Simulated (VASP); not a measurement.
# YP in VASP 6.6.1, single-point calculation

INCAR

```
LDAUTYPE = 2
LDAU = .TRUE.
LWAVE = .FALSE.
ISIF = 2
LREAL = .FALSE.
ISMEAR = -1
NBANDS = 15
LDAUJ = 0 0
LCHARG = .FALSE.
IBRION = -1
LDAUU = 2.0 0
PREC = Accurate
LDAUL = 2 -1
LMAXMIX = 4
EDIFF = 1E-7
GGA = CA
LASPH = .TRUE.
NSW = 0
NELM = 81
NELECT = 17
SIGMA = 0.02
ENCUT = 520
```

KPOINTS

```
KPOINTS created by Atomic Simulation Environment
0
Gamma
6 6 6
0 0 0
```

POSCAR

```
Y  P
 1.0000000000000000
     0.0004000000000000    2.8831000000000002    2.8532999999999999
     2.8454999999999999   -0.0065000000000000    2.8601000000000001
     2.8834000000000000    2.9279000000000002   -0.0444000000000000
 Y   P
   1   1
Cartesian
  2.9133795500000002  3.0424858600000002  5.5877303800000000
  2.9780693700000000  3.0267647700000002  2.9152861500000000
```

The recommended LDA PAW datasets give the neutral cell 16 valence electrons.

Command

```
mpirun -np 1 vasp_std
```

OSZICAR

```
N       E                     dE             d eps       ncg     rms          rms(c)
DAV:   1     0.554048247590E+02    0.55405E+02   -0.77286E+03  3360   0.102E+03
DAV:   2    -0.792892561245E+01   -0.63334E+02   -0.60170E+02  4308   0.205E+02
DAV:   3    -0.110978494063E+02   -0.31689E+01   -0.31426E+01  5371   0.330E+01
DAV:   4    -0.111735122887E+02   -0.75663E-01   -0.75645E-01  4093   0.519E+00
DAV:   5    -0.111748949527E+02   -0.13827E-02   -0.13826E-02  5032   0.591E-01    0.285E+01
DAV:   6    -0.100369185729E+02    0.11380E+01   -0.25539E+00  3948   0.801E+00    0.226E+01
DAV:   7    -0.997416054394E+01    0.62758E-01   -0.59435E-01  5144   0.412E+00    0.907E+00
DAV:   8    -0.996907983702E+01    0.50807E-02   -0.97568E-02  4256   0.183E+00    0.490E-01
DAV:   9    -0.996839962353E+01    0.68021E-03   -0.54314E-03  4282   0.486E-01    0.248E-01
DAV:  10    -0.996833180800E+01    0.67816E-04   -0.55569E-04  3794   0.200E-01    0.174E-01
DAV:  11    -0.996832665110E+01    0.51569E-05   -0.11913E-04  4891   0.725E-02    0.630E-02
DAV:  12    -0.996832523662E+01    0.14145E-05   -0.22619E-05  3962   0.392E-02    0.167E-02
DAV:  13    -0.996832496768E+01    0.26894E-06   -0.14424E-06  4291   0.989E-03    0.146E-02
DAV:  14    -0.996832496432E+01    0.33597E-08   -0.28590E-07  4382   0.357E-03
   1 F= -.99683250E+01 E0= -.99677930E+01  d E =-.106403E-02
```

From OUTCAR

```
k-points           NKPTS =    112   k-points in BZ     NKDIM =    112   number of bands    NBANDS=     15

   NELECT =      17.0000    total number of electrons

   dimension x,y,z NGX =    30 NGY =   30 NGZ =   32
   dimension x,y,z NGXF=    60 NGYF=   60 NGZF=   64

  energy-cutoff  :      520.00
  volume of cell :       47.96
      direct lattice vectors                 reciprocal lattice vectors
     0.000400000  2.883100000  2.853300000    -0.174590258  0.174576796  0.174095775
     2.845500000 -0.006500000  2.860100000     0.176850114 -0.171534225  0.173300944
     2.883400000  2.927900000 -0.044400000     0.172311451  0.169255325 -0.171047192

 k-points in reciprocal lattice and weights: KPOINTS created by Atomic Simulation Env
   0.00000000  0.00000000  0.00000000       0.005
   0.16666667 -0.00000000 -0.00000000       0.009
   0.33333333  0.00000000  0.00000000       0.009
   0.50000000 -0.00000000 -0.00000000       0.005
   0.00000000  0.16666667 -0.00000000       0.009
   0.16666667  0.16666667  0.00000000       0.009
   0.33333333  0.16666667  0.00000000       0.009
   0.50000000  0.16666667  0.00000000       0.009
   ...

 E-fermi :   5.8945

 k-point     1 :       0.0000    0.0000    0.0000
  band No.  band energies     occupation
      1     -38.0674      2.00000
      2     -18.1616      2.00000
      3     -18.1425      2.00000
      4     -18.1296      2.00000
      5      -6.4399      2.00000
      6       3.8039      2.00000
      7       3.8921      2.00000
      8       3.9424      2.00000
      9       5.5516      2.00000
     10       5.7668      1.99664
     11       5.9441      0.15441
     12       6.4015      0.00000
     13       6.7380      0.00000
     14       7.4111      0.00000
     15      11.4341      0.00000

 k-point     2 :       0.1667   -0.0000   -0.0000
  band No.  band energies     occupation
      1     -38.0637      2.00000
      2     -18.2037      2.00000
      3     -18.1616      2.00000
      4     -18.1408      2.00000
      5      -6.1176      2.00000
      6       2.3435      2.00000
      7       3.1341      2.00000
      8       3.3606      2.00000
      9       5.7197      1.99968
     10       5.9060      0.71982
     11       6.1225      0.00002
     12       7.8074      0.00000
     13       8.0353      0.00000
     14       8.9521      0.00000
     15      12.5068      0.00000

 k-point     3 :       0.3333    0.0000    0.0000
  band No.  band energies     occupation
      1     -38.0562      2.00000
      2     -18.3183      2.00000
      3     -18.1753      2.00000
      4     -18.1535      2.00000
      5      -5.3503      2.00000
      6       0.4632      2.00000
      7       2.2771      2.00000
      8       2.4487      2.00000
      9       6.2587      0.00000
     10       7.0091      0.00000
     11       7.2170      0.00000
     12       9.7577      0.00000
     13       9.9873      0.00000
     14      10.2167      0.00000
     15      12.7200      0.00000

 ...

  Total        5.2276470      4.5786025      6.2351076     -0.0736131      0.1512125      0.0749313
  in kB      174.6281880    152.9470260    208.2821487     -2.4590279      5.0512142      2.5030598
  external PRESSURE =     178.6191209 kB  Pullay stress =       0.0000000 kB

 POSITION                                       TOTAL-FORCE (eV/Angst)
 -----------------------------------------------------------------------------------
      2.91338      3.04249      5.58773         0.253045     -0.161246      1.218641
      2.97807      3.02676      2.91529        -0.253045      0.161246     -1.218641
 -----------------------------------------------------------------------------------
    total drift:                               -0.000055      0.000042      0.000021

  FREE ENERGIE OF THE ION-ELECTRON SYSTEM (eV)
  ---------------------------------------------------
  free  energy   TOTEN  =        -9.9683249643 eV

  energy  without entropy=       -9.9672609385  energy(sigma->0) =       -9.96779295
```

It converged. Results: pressure 17.9 GPa; largest force 1.26 eV/Å.

The cell is charged and sits in a uniform background.

On sound settings LDA gives a gap of -0.38 eV on its mesh and a pressure of -7.3 GPa for the intended cell.

The run took about 66 s on one core of a shared host (Intel Xeon Platinum 8488C) and held 0.23 GiB at most.
